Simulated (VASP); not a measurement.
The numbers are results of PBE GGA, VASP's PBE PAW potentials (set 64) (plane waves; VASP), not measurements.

Input for VASP

KPOINTS:
```
Automatic mesh
0
Gamma
4 5 1
0 0 0
```

### INCAR
```
ISMEAR  =  0
LMAXMIX  =  4   ! l cut-off of mixed one-centre charges
NELM  =  100
NELMIN  =  4
PREC  =  Normal
GGA  =  PE   ! PBE
LDIPOL  =  .TRUE.
ALGO  =  Normal   ! blocked Davidson
DIPOL  =  0.5 0.5 0.5
ENCUT  =  400
LORBIT  =  11   ! lm-projected
LCHARG  =  .FALSE.
IDIPOL  =  3
LREAL  =  .FALSE.   ! projection in real space or not
EDIFF  =  1E-6
LASPH  =  .TRUE.
LVHAR  =  .TRUE.
SIGMA  =  0.05   ! width (eV)
LWAVE  =  .FALSE.
SYSTEM  =  CdSe(110) slab
```

File POSCAR:
```
CdSe(110) slab
1
    6.2067102402     0.0000000000     0.0000000000
    0.0000000000     4.3888068729     0.0000000000
    0.0000000000     0.0000000000    32.9437652772
Cd Se
8 8
Direct
  0.9448943801   0.0000000000   0.7180276951
  0.5149516130   0.5000000000   0.6711902296
  0.0082883340   0.0000000000   0.5982039117
  0.5093566639   0.5000000000   0.5349081839
  0.0093566639   0.0000000000   0.4650918161
  0.5082883340   0.5000000000   0.4017960883
  0.0149516130   0.0000000000   0.3288097704
  0.4448943801   0.5000000000   0.2819723049
  0.2627115616   0.0000000000   0.6651907972
  0.7441641642   0.5000000000   0.7394084731
  0.2592255884   0.0000000000   0.5321374851
  0.7564076949   0.5000000000   0.6016085212
  0.2564076949   0.0000000000   0.3983914788
  0.7592255884   0.5000000000   0.4678625149
  0.2441641642   0.0000000000   0.2605915269
  0.7627115616   0.5000000000   0.3348092028
```

POTCAR, in this order: Cd Se (PBE.64 set). Program: vasp_std. Read from the step before: WAVECAR.

What VASP printed:

File OSZICAR:
```
       N       E                     dE             d eps       ncg     rms          rms(c)
DAV:   1    -0.430554114781E+02   -0.43055E+02   -0.47895E-05  2320   0.868E-02    0.934E-03
DAV:   2    -0.430554062086E+02    0.52696E-05   -0.24992E-05  1736   0.491E-02    0.742E-03
DAV:   3    -0.430554042437E+02    0.19649E-05   -0.27179E-06  1256   0.119E-02    0.609E-03
DAV:   4    -0.430554027904E+02    0.14532E-05   -0.31818E-06  1408   0.111E-02    0.165E-03
DAV:   5    -0.430554028608E+02   -0.70382E-07   -0.25259E-06  1272   0.639E-03
   1 F= -.43055403E+02 E0= -.43055403E+02  d E =-.133878E-12
```

OUTCAR:
```
------------------------ aborting loop because EDIFF is reached ----------------------------------------
  FORCE on cell =-STRESS in cart. coord.  units (eV):
  Direction    XX          YY          ZZ          XY          YZ          ZX
  --------------------------------------------------------------------------------------
  Total       -1.7681021     -2.3432019     -1.5193863      0.0000000      0.0000000      0.0000000
  in kB       -3.1567250     -4.1834936     -2.7126740      0.0000000      0.0000000      0.0000000
  external PRESSURE =      -3.3509642 kB  Pullay stress =       0.0000000 kB
  volume of cell :      897.39
      direct lattice vectors                 reciprocal lattice vectors
     6.206710240  0.000000000  0.000000000     0.161115947  0.000000000  0.000000000
     0.000000000  4.388806873  0.000000000     0.000000000  0.227852359  0.000000000
     0.000000000  0.000000000 32.943765277     0.000000000  0.000000000  0.030354757
  FREE ENERGIE OF THE ION-ELECTRON SYSTEM (eV)
  ---------------------------------------------------
  free  energy   TOTEN  =       -43.0554028608 eV

  energy  without entropy=      -43.0554028608  energy(sigma->0) =      -43.05540286

 total charge

# of ion       s       p       d       tot
------------------------------------------
    1        0.477   0.260   9.540  10.278
    2        0.437   0.280   9.548  10.266
    3        0.436   0.280   9.550  10.265
    4        0.436   0.281   9.550  10.268
    5        0.436   0.281   9.550  10.268
    6        0.436   0.280   9.550  10.265
    7        0.437   0.280   9.548  10.266
    8        0.477   0.260   9.540  10.278
    9        1.447   2.364   0.019   3.830
   10        1.461   2.321   0.018   3.800
   11        1.446   2.365   0.018   3.830
   12        1.447   2.360   0.018   3.825
   13        1.447   2.360   0.018   3.825
   14        1.446   2.365   0.018   3.830
   15        1.461   2.321   0.018   3.800
   16        1.447   2.364   0.019   3.830
--------------------------------------------------
tot         15.177  21.022  76.523 112.722
```
(Selected blocks of OUTCAR.)

**OUTCAR**
```
 val. band max:       -2.3906853111   @ k =   0.0000   0.0000   0.0000

 cond. band min:      -1.4393746954   @ k =   0.0000   0.0000   0.0000


 Fermi energy:        -2.1504873599

 k-point     1 :       0.0000    0.0000    0.0000
  band No.  band energies     occupation
      1     -14.6181      2.00000
      2     -14.5560      2.00000
      3     -14.4599      2.00000
      4     -14.3244      2.00000
      5     -14.2348      2.00000
      6     -14.2159      2.00000
      7     -14.0792      2.00000
      8     -14.0791      2.00000
      9     -10.2029      2.00000
     10     -10.2028      2.00000
     11     -10.1520      2.00000
     12     -10.1499      2.00000
     13     -10.1081      2.00000
     14     -10.0961      2.00000
     15     -10.0924      2.00000
     16     -10.0693      2.00000
     17     -10.0488      2.00000
     18     -10.0388      2.00000
     19     -10.0319      2.00000
     20     -10.0317      2.00000
     21     -10.0029      2.00000
     22      -9.9918      2.00000
     23      -9.9826      2.00000
     24      -9.9814      2.00000
     25      -9.9624      2.00000
     26      -9.9615      2.00000
     27      -9.9347      2.00000
     28      -9.9315      2.00000
     29      -9.9010      2.00000
     30      -9.8993      2.00000
     31      -9.8954      2.00000
     32      -9.8855      2.00000
     33      -9.8609      2.00000
     34      -9.8312      2.00000
     35      -9.8283      2.00000
     36      -9.8216      2.00000
     37      -9.8210      2.00000
     38      -9.8178      2.00000
     39      -9.8157      2.00000
     40      -9.8050      2.00000
     41      -9.7953      2.00000
     42      -9.7806      2.00000
     43      -9.7704      2.00000
     44      -9.7353      2.00000
     45      -9.6561      2.00000
     46      -9.5385      2.00000
     47      -9.4785      2.00000
     48      -9.4713      2.00000
     49      -6.1562      2.00000
     50      -6.0786      2.00000
     51      -5.9296      2.00000
...
```

The cell is a thin slab with vacuum, built from CdSe (zinc blende, whereas wurtzite is the usual form): (110) face.
